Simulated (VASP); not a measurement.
A cell of PbSe (rock salt) near equilibrium:

```
CELL_PARAMETERS angstrom
      0.00000     3.10634     3.10634
      3.10634     0.00000     3.10634
      3.10634     3.10634     0.00000
ATOMIC_POSITIONS crystal
  Pb 0.00000 0.00000 0.00000
  Se 0.50000 0.50000 0.50000
```

Computed with PBE GGA, VASP's PBE PAW potentials (set 64) (plane waves; VASP).

Unless said otherwise, spin-orbit coupling is left out, though it shifts the bands of the heavy elements here.

```csv
run,ΔE (meV/atom),σxx,σyy,σzz,"largest shear component, with its sign (GPa)",gap (eV)
as it is,0.0,0.10,0.10,0.10,0.00,0.43
after one change,0.2,0.10,0.10,0.10,0.17,0.39
```
Stress is in GPa, positive when the cell is compressed; gaps are those on the k-mesh, and 0.00 means metallic.

Question: Name the change that produced these shifts.
A) isotropic strain of +4.0 %
B) shear strain γ_xz = -1.0 %
C) uniaxial strain of +1.5 % along y

Answer: B, shear strain γ_xz = -1.0 %

The compound is PbSe in the rock salt structure.
